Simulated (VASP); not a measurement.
# MgTe2Pb (CuAu-ordered zincblende type (invented)) (P-4m2) in VASP: notebook

The runs below take MgTe2Pb (CuAu-ordered zincblende type (invented)) through single point, relaxation of the atoms, with PBEsol.

All numbers are computed with VASP 6.6.1; they aren't measurements. Logs are shortened: lines on timing, memory, paths and dates and some standing lists are left out, and cuts for length are marked.

### Step 1. The cell of the first run

It takes space group P-4m2 (No. 115, tetragonal). The conventional cell has a = 4.754 Å, b = 4.754 Å, c = 6.994 Å, α = 90.00°, β = 90.00°, γ = 90.00°. Within 3.7 Å of Mg (site symmetry -4m2) lie 4 Te at 2.81 Å. Pb (site symmetry -4m2) has 4 Te at 3.11 Å within 4.1 Å. Within 3.7 Å of Te (site symmetry 2mm) lie 2 Mg at 2.81 Å and 2 Pb at 3.11 Å.

### Step 2. Single point, PBEsol

Input file INCAR:

```
PREC = Accurate
ENCUT = 520
EDIFF = 1E-6
ISMEAR = 0
SIGMA = 0.01
LREAL = F
LASPH = T
NELM = 80
ALGO = Normal
ISIF = 2
LWAVE = F
LCHARG = F
GGA = PS
NBANDS = 22
```

Input file KPOINTS:

```
regular mesh
0
Gamma
  6 6 4
```

Input file POSCAR:

```
MgTe2Pb
1.0
    4.7544139633      0.0000000000      0.0000000000
    0.0000000000      4.7544139633      0.0000000000
    0.0000000000      0.0000000000      6.9940158018
Mg Pb Te
1 1 2
Direct
    0.0000000000      0.0000000000      0.0000000000
    0.5000000000      0.5000000000      0.5000000000
    0.0000000000      0.5000000000      0.2133196229
    0.5000000000      0.0000000000      0.7866803771
```

Potentials or basis: VASP PAW PBE potentials, release 64 (Mg, Pb_d, Te).

Run with:

```console
> cat potpaw_PBE.64/Mg/POTCAR potpaw_PBE.64/Pb_d/POTCAR potpaw_PBE.64/Te/POTCAR > POTCAR
> mpirun -np 1 vasp_std > vasp.out
```

OUTCAR:

```text
PREC = Accurate
   ENCUT = 520
   EDIFF = 1E-6
   ISMEAR = 0
   LREAL = F
   LASPH = T
   NELM = 80
   ISIF = 2
   GGA = PS

 ion  position               nearest neighbor table
   1  0.000  0.000  0.000-   3 2.81   4 2.81   3 2.81   4 2.81
   2  0.500  0.500  0.500-   3 3.11   4 3.11   4 3.11   3 3.11
   3  0.000  0.500  0.213-   1 2.81   1 2.81   2 3.11   2 3.11
   4  0.500  0.000  0.787-   1 2.81   1 2.81   2 3.11   2 3.11

  LATTYP: Found a simple tetragonal cell.
 ALAT       =     4.7544139633
 C/A-ratio  =     1.4710573913

  Lattice vectors:

 A1 = (   4.7544139633,   0.0000000000,   0.0000000000)
 A2 = (   0.0000000000,   4.7544139633,   0.0000000000)
 A3 = (   0.0000000000,   0.0000000000,   6.9940158018)

Analysis of symmetry for initial positions (statically):
=====================================================================
 Subroutine PRICEL returns:
 Original cell was already a primitive cell.

 Routine SETGRP: Setting up the symmetry group for a
 simple tetragonal supercell.

 Subroutine GETGRP returns: Found  8 space group operations
 (whereof  8 operations were pure point group operations)
 out of a pool of 16 trial point group operations.

The static configuration has the point symmetry D_2d.

Analysis of symmetry for dynamics (positions and initial velocities):
=====================================================================
 Subroutine PRICEL returns:
 Original cell was already a primitive cell.

 Routine SETGRP: Setting up the symmetry group for a
 simple tetragonal supercell.

 Subroutine GETGRP returns: Found  8 space group operations
 (whereof  8 operations were pure point group operations)
 out of a pool of 16 trial point group operations.

The dynamic configuration has the point symmetry D_2d.

 Subroutine INISYM returns: Found  8 space group operations
 (whereof  8 operations are pure point group operations),
 and found     1 'primitive' translations

----------------------------------------------------------------------------------------

                                     Primitive cell

  volume of cell :     158.0959

  direct lattice vectors                    reciprocal lattice vectors
     4.754413963  0.000000000  0.000000000     0.210330865  0.000000000  0.000000000
[... 88 lines left out ...]
   ENCUT  =  520.0 eV  38.22 Ry    6.18 a.u.   8.84  8.84 13.00*2*pi/ulx,y,z
   NELM   =     80;   NELMIN=  2; NELMDL= -5     # of ELM steps
   EDIFF  = 0.1E-05   stopping-criterion for ELM
   LREAL  =      F    real-space projection
   EDIFFG = 0.1E-04   stopping-criterion for IOM
   NSW    =      0    number of steps for IOM
   IBRION =     -1    ionic relax: 0-MD 1-quasi-New 2-CG
   NFREE  =      0    steps in history (QN), initial steepest desc. (CG)
   ISIF   =      2    stress and relaxation
   ISYM   =      2    0-nonsym 1-usesym 2-fastsym
   POTIM  = 0.5000    time-step for ionic-motion
   TEBEG  =    0.0;   TEEND  =   0.0 temperature during run
   PSTRESS=    0.0 pullay stress
   NELECT =      28.0000    total number of electrons
   NUPDOWN=      -1.0000    fix difference up-down
   EMIN   =  10.00;   EMAX   =-10.00  energy-range for DOS
   EFERMI =   0.00;   METHOD = LEGACY
   ISMEAR =     0;   SIGMA  =   0.01  broadening in eV -4-tet -1-fermi 0-gaus
   EFERMI_NEDOS =   21; number of points for ismear=-14 and -15
   IALGO  =     38    algorithm
   IMIX   =      4    mixing-type and parameters
     AMIX     =   0.40;   BMIX     =  1.00
     AMIX_MAG =   1.60;   BMIX_MAG =  1.00
  volume/ion in A,a.u.               =      39.52       266.72
  Fermi-wavevector in a.u.,A,eV,Ry     =   0.919364  1.737345 11.500045  0.845229
  Thomas-Fermi vector in A             =   2.044549
   LORBIT       =      0    0 simple, 1 ext, 2 COOP (PROOUT), +10 PAW based schemes
   GGA     = PS    functional components
   LHFCALC =     F    Hartree Fock is set to
   AEXX    =    0.0000 exact exchange contribution
   IVDW    =     0    specifies the selected vdW correction
   LEPSILON=     F    determine dielectric tensor
   LRPA    =     F    only Hartree local field effects (RPA)
 non-spin polarized calculation
 Gauss-broadening in eV      SIGMA  =   0.01
  energy-cutoff  :      520.00
  volume of cell :      158.10
 maximum number of plane-waves:      4288
 NGX is ok and might be reduce to    36
   NGX = 17   NGY = 17   NGZ = 27

 number of electron      27.9999997 magnetization

 Free energy of the ion-electron system (eV)
  ---------------------------------------------------
  ext. energy  EPLUGINS =         0.00000000
  ---------------------------------------------------
  free energy    TOTEN  =       -14.47149524 eV

  energy without entropy =      -14.47149524  energy(sigma->0) =      -14.47149524

 E-fermi :   3.1919     XC(G=0):  -7.9572

 val. band max:        3.1490081003   @ k =   0.5000   0.5000   0.5000
 cond. band min:       3.8929459652   @ k =   0.5000   0.5000   0.0000
 fundamental gap:      0.7439378649
 Fermi energy:         3.1919334490

 k-point     1 :       0.0000    0.0000    0.0000
  band No.  band energies     occupation
      1     -13.8579      2.00000
      2     -13.8166      2.00000
      3     -13.8083      2.00000
      4     -13.8083      2.00000
      5     -13.7787      2.00000
      6      -8.4457      2.00000
[... 589 lines left out ...]
     21       8.7704      0.00000
     22       9.4717      0.00000

 [... further k-points ...]

------------------------ aborting loop because EDIFF is reached ----------------------------------------

  FORCE on cell =-STRESS in cart. coord.  units (eV):
  Direction    XX          YY          ZZ          XY          YZ          ZX
  --------------------------------------------------------------------------------------
  -------------------------------------------------------------------------------------
  Total       -0.0031213     -0.0031213      0.0013774      0.0000000      0.0000000      0.0000000
  in kB       -0.0316322     -0.0316322      0.0139591      0.0000000      0.0000000      0.0000000
  external PRESSURE =      -0.0164351 kB  Pullay stress =       0.0000000 kB

 VOLUME and BASIS-vectors are now :
 -----------------------------------------------------------------------------
  energy-cutoff  :      520.00
  volume of cell :      158.10
      direct lattice vectors                 reciprocal lattice vectors
     4.754413963  0.000000000  0.000000000     0.210330865  0.000000000  0.000000000
     0.000000000  4.754413963  0.000000000     0.000000000  0.210330865  0.000000000
     0.000000000  0.000000000  6.994015802     0.000000000  0.000000000  0.142979374

 POSITION                                       TOTAL-FORCE (eV/Angst)
 -----------------------------------------------------------------------------------
      0.00000      0.00000      0.00000         0.000000     -0.000000      0.000000
      2.37721      2.37721      3.49701         0.000000     -0.000000      0.000000
      0.00000      2.37721      1.49196         0.000000     -0.000000      0.000787
      2.37721      0.00000      5.50205         0.000000      0.000000     -0.000787
 -----------------------------------------------------------------------------------
    total drift:                                0.000000      0.000000      0.000000

  FREE ENERGIE OF THE ION-ELECTRON SYSTEM (eV)
  ---------------------------------------------------
  free  energy   TOTEN  =       -14.4714952410 eV

  energy  without entropy=      -14.4714952410  energy(sigma->0) =      -14.47149524
```

It took 69 s on 1 thread of Intel Xeon Platinum 8488C (Sapphire Rapids), shared host; peak memory 0.32 GiB.

What came out:

```
Free energy            : -14.4715 eV
Pressure               : 0.0 GPa
Band gap on the k mesh : 0.74 eV (least direct gap 1.46 eV)
```

Levels at points of the mesh, in eV from the valence-band top:
| k point | band 11 | band 12 | band 13 | band 14 | band 15 | band 16 | band 17 | band 18 |
| --- | --- | --- | --- | --- | --- | --- | --- | --- |
| (0.00, 0.00, 0.00) | -2.08 | -1.78 | -1.29 | -1.29 | 1.30 | 1.67 | 2.10 | 2.10 |
| (0.50, 0.00, 0.00) | -2.97 | -1.84 | -1.84 | -0.29 | 2.22 | 2.23 | 2.55 | 2.71 |
| (0.50, 0.50, 0.00) | -2.75 | -2.75 | -2.43 | -1.36 | 0.74 | 0.74 | 2.61 | 4.82 |
| (0.00, 0.00, 0.50) | -2.10 | -2.01 | -2.01 | -0.53 | 0.93 | 2.37 | 2.50 | 2.79 |
| (0.50, 0.00, 0.50) | -1.93 | -1.83 | -1.79 | -1.72 | 1.06 | 2.18 | 2.87 | 3.01 |
| (0.50, 0.50, 0.50) | -2.97 | -2.97 | -2.70 | 0.00 | 2.17 | 2.17 | 3.09 | 3.54 |

Caveat: the PAW data sets were made with another functional, which shifts forces and pressure a little; spin-orbit coupling is left out, which moves the levels of the heavy elements. A k mesh can miss the band edges.

### Step 3. Single point, PBEsol (strain zz of +0.005, then relaxed in part)

Input file INCAR:

```
SYSTEM = MgTe2Pb
ALGO = Normal ; EDIFF = 1E-6
ENCUT = 520 ; GGA = PS
ISIF = 2 ; ISMEAR = 0
LASPH = .TRUE. ; LCHARG = .FALSE.
LREAL = .FALSE. ; LWAVE = .FALSE.
NBANDS = 22 ; NELM = 100
PREC = Accurate ; SIGMA = 0.01
```

Input file KPOINTS:

```
k-points
0
G
  6 6 4
  0 0 0
```

Input file POSCAR:

```
MgTe2Pb
1.0
    4.7544139633      0.0000000000      0.0000000000
    0.0000000000      4.7544139633      0.0000000000
    0.0000000000      0.0000000000      7.0289858808
Mg Pb Te
1 1 2
Direct
    0.0000000000      0.0000000000      0.0000000000
    0.5000000000      0.5000000000      0.5000000000
    0.0000000000      0.5000000000      0.2136094279
    0.5000000000      0.0000000000      0.7863905721
```

Potentials or basis: VASP PAW PBE potentials, release 64 (Mg, Pb_d, Te).

Run with:

```console
> cat potpaw_PBE.64/Mg/POTCAR potpaw_PBE.64/Pb_d/POTCAR potpaw_PBE.64/Te/POTCAR > POTCAR
> mpirun -np 1 vasp_std > vasp.out
```

OUTCAR:

```text
SYSTEM = MgTe2Pb
   EDIFF = 1E-6
   ENCUT = 520
   GGA = PS
   ISIF = 2
   ISMEAR = 0
   LASPH = .TRUE.
   LREAL = .FALSE.
   NELM = 100
   PREC = Accurate

 ion  position               nearest neighbor table
   1  0.000  0.000  0.000-   3 2.81   4 2.81   3 2.81   4 2.81
   2  0.500  0.500  0.500-   3 3.12   4 3.12   4 3.12   3 3.12
   3  0.000  0.500  0.214-   1 2.81   1 2.81   2 3.12   2 3.12
   4  0.500  0.000  0.786-   1 2.81   1 2.81   2 3.12   2 3.12

  LATTYP: Found a simple tetragonal cell.
 ALAT       =     4.7544139633
 C/A-ratio  =     1.4784126782
[... 799 lines left out ...]
  --------------------------------------------------------------------------------------
  -------------------------------------------------------------------------------------
  Total       -0.1473240     -0.1473240     -0.1945077      0.0000000      0.0000000      0.0000000
  in kB       -1.4855846     -1.4855846     -1.9613757      0.0000000      0.0000000      0.0000000
  external PRESSURE =      -1.6441817 kB  Pullay stress =       0.0000000 kB

 VOLUME and BASIS-vectors are now :
 -----------------------------------------------------------------------------
  energy-cutoff  :      520.00
  volume of cell :      158.89
      direct lattice vectors                 reciprocal lattice vectors
     4.754413963  0.000000000  0.000000000     0.210330865  0.000000000  0.000000000
     0.000000000  4.754413963  0.000000000     0.000000000  0.210330865  0.000000000
     0.000000000  0.000000000  7.028985881     0.000000000  0.000000000  0.142268034

 POSITION                                       TOTAL-FORCE (eV/Angst)
 -----------------------------------------------------------------------------------
      0.00000      0.00000      0.00000        -0.000000     -0.000000      0.000000
      2.37721      2.37721      3.51449        -0.000000      0.000000      0.000000
      0.00000      2.37721      1.50146         0.000000     -0.000000      0.000764
      2.37721      0.00000      5.52753        -0.000000     -0.000000     -0.000764
 -----------------------------------------------------------------------------------
    total drift:                                0.000000      0.000000      0.000000

  FREE ENERGIE OF THE ION-ELECTRON SYSTEM (eV)
  ---------------------------------------------------
  free  energy   TOTEN  =       -14.4711267823 eV

  energy  without entropy=      -14.4711267823  energy(sigma->0) =      -14.47112678
```

stdout:

```text
POSCAR found type information on POSCAR MgPbTe
 POSCAR found :  3 types and       4 ions
 scaLAPACK will be used
 -----------------------------------------------------------------------------
|                                                                             |
|                                                                             |
|     You enforced a specific xc type in the INCAR file but a different       |
|     I HOPE YOU KNOW WHAT YOU ARE DOING!                                     |
|                                                                             |
 -----------------------------------------------------------------------------

 LDA part: xc-table for (Slater+PW92), standard interpolation
 POSCAR, INCAR and KPOINTS ok, starting setup
 FFT: planning ... GRIDC
 FFT: planning ... GRID_SOFT
 FFT: planning ... GRID
 WAVECAR not read
 entering main loop
```

Wall time 86 s (1 thread of Intel Xeon Platinum 8488C (Sapphire Rapids), shared host); peak memory 0.32 GiB.

What came out:

```
Free energy            : -14.4711 eV
Pressure               : -0.2 GPa
Band gap on the k mesh : 0.77 eV (least direct gap 1.47 eV)
```

Levels at points of the mesh, in eV from the valence-band top:
| k point | band 10 | band 11 | band 12 | band 13 | band 14 | band 15 | band 16 | band 17 | band 18 | band 19 |
| --- | --- | --- | --- | --- | --- | --- | --- | --- | --- | --- |
| (0.00, 0.00, 0.00) | -2.53 | -2.07 | -1.75 | -1.26 | -1.26 | 1.34 | 1.70 | 2.12 | 2.12 | 2.84 |
| (0.50, 0.00, 0.00) | -3.29 | -2.94 | -1.79 | -1.79 | -0.27 | 2.24 | 2.25 | 2.56 | 2.72 | 4.42 |
| (0.50, 0.50, 0.00) | -2.88 | -2.72 | -2.72 | -2.41 | -1.33 | 0.77 | 0.77 | 2.62 | 4.81 | 5.95 |
| (0.00, 0.00, 0.50) | -2.06 | -2.06 | -1.97 | -1.97 | -0.50 | 0.96 | 2.40 | 2.52 | 2.80 | 2.80 |
| (0.50, 0.00, 0.50) | -2.30 | -1.91 | -1.78 | -1.75 | -1.69 | 1.07 | 2.20 | 2.88 | 3.04 | 4.36 |
| (0.50, 0.50, 0.50) | -3.45 | -2.93 | -2.93 | -2.67 | 0.00 | 2.17 | 2.17 | 3.10 | 3.54 | 3.54 |

Caveat: the cell differs from its parent crystal (strain zz of +0.005, then relaxed in part); the PAW data sets were made with another functional, which shifts forces and pressure a little; spin-orbit coupling is left out, which moves the levels of the heavy elements. A k mesh can miss the band edges.

### Step 4. Relaxation of the atoms, PBEsol (strain zz of +0.005)

Input file INCAR:

```
SYSTEM = MgTe2Pb
PREC = Accurate ; ENCUT = 520
EDIFF = 1E-6 ; ISMEAR = 0
SIGMA = 0.01 ; LREAL = .FALSE.
LASPH = .TRUE. ; NELM = 100
ALGO = Normal ; ISIF = 2
LWAVE = .FALSE. ; LCHARG = .FALSE.
GGA = PS ; IBRION = 2
NSW = 50 ; EDIFFG = -0.002
```

Input file KPOINTS:

```
regular mesh
0
G
  6 6 4
  0 0 0
```

POSCAR: that of step 3 with these lines changed.

```diff
@@ -10,3 +10,3 @@
     0.5000000000      0.5000000000      0.5000000000
-    0.0000000000      0.5000000000      0.2136094279
-    0.5000000000      0.0000000000      0.7863905721
+    0.0000000000      0.5000000000      0.2133196229
+    0.5000000000      0.0000000000      0.7866803771
```

Run with:

```console
> cat potpaw_PBE.64/Mg/POTCAR potpaw_PBE.64/Pb_d/POTCAR potpaw_PBE.64/Te/POTCAR > POTCAR
> mpirun -np 1 vasp_std > vasp.out
```

Run time: 1.7 min. Hardware: 1 thread of Intel Xeon Platinum 8488C (Sapphire Rapids), shared host; peak memory 0.33 GiB.

It converged, with:

```
Free energy               : -14.4711 eV
Energy gained by relaxing : 0.0 meV/atom
Ionic steps               : 3
Pressure after relaxing   : -0.2 GPa
Band gap on the k mesh    : 0.77 eV (least direct gap 1.47 eV)
```

Final structure:
```yaml
crystal:
  lattice:
    - [4.75441, 0.00000, 0.00000]
    - [0.00000, 4.75441, 0.00000]
    - [0.00000, 0.00000, 7.02899]
  atoms:
    - { symbol: Mg, position: [0.00000, 0.00000, 0.00000] }
    - { symbol: Pb, position: [0.50000, 0.50000, 0.50000] }
    - { symbol: Te, position: [0.00000, 0.50000, 0.21364] }
    - { symbol: Te, position: [0.50000, 0.00000, 0.78636] }
```

Levels at points of the mesh, in eV from the valence-band top:
| k point | band 11 | band 12 | band 13 | band 14 | band 15 | band 16 | band 17 | band 18 |
| --- | --- | --- | --- | --- | --- | --- | --- | --- |
| (0.00, 0.00, 0.00) | -2.07 | -1.75 | -1.26 | -1.26 | 1.33 | 1.70 | 2.12 | 2.12 |
| (0.50, 0.00, 0.00) | -2.94 | -1.79 | -1.79 | -0.27 | 2.24 | 2.25 | 2.56 | 2.72 |
| (0.50, 0.50, 0.00) | -2.72 | -2.72 | -2.41 | -1.33 | 0.77 | 0.77 | 2.62 | 4.82 |
| (0.00, 0.00, 0.50) | -2.06 | -1.97 | -1.97 | -0.50 | 0.96 | 2.40 | 2.52 | 2.80 |
| (0.50, 0.00, 0.50) | -1.91 | -1.78 | -1.75 | -1.69 | 1.07 | 2.20 | 2.88 | 3.04 |
| (0.50, 0.50, 0.50) | -2.94 | -2.94 | -2.67 | 0.00 | 2.17 | 2.17 | 3.10 | 3.54 |

Caveat: the cell differs from its parent crystal (strain zz of +0.005); the PAW data sets were made with another functional, which shifts forces and pressure a little; spin-orbit coupling is left out, which moves the levels of the heavy elements.

### Step 5. The runs side by side

| task | cell | gap on the mesh (eV) | pressure (GPa) |
| --- | --- | --- | --- |
| single point | a = 4.754, b = 4.754, c = 6.994 Å, 4 atoms | 0.74 | 0.0 |
| single point | a = 4.754, b = 4.754, c = 7.029 Å, 4 atoms | 0.77 | -0.2 |
| relaxation of the atoms | atoms relaxed from a = 4.754, b = 4.754, c = 7.029 Å, 4 atoms | 0.77 | -0.2 |

Alike in all rows: level PBEsol; potentials or basis VASP PAW PBE potentials, release 64 (Mg, Pb_d, Te); no spin polarisation; k mesh 6 × 6 × 4; cutoff (eV) 520; smearing gaussian 0.01 eV.

Caveats: the PAW data sets were made with another functional, which shifts forces and pressure a little; spin-orbit coupling is left out, which moves the levels of the heavy elements.

Absolute energies hang on the potentials; compare differences alone.
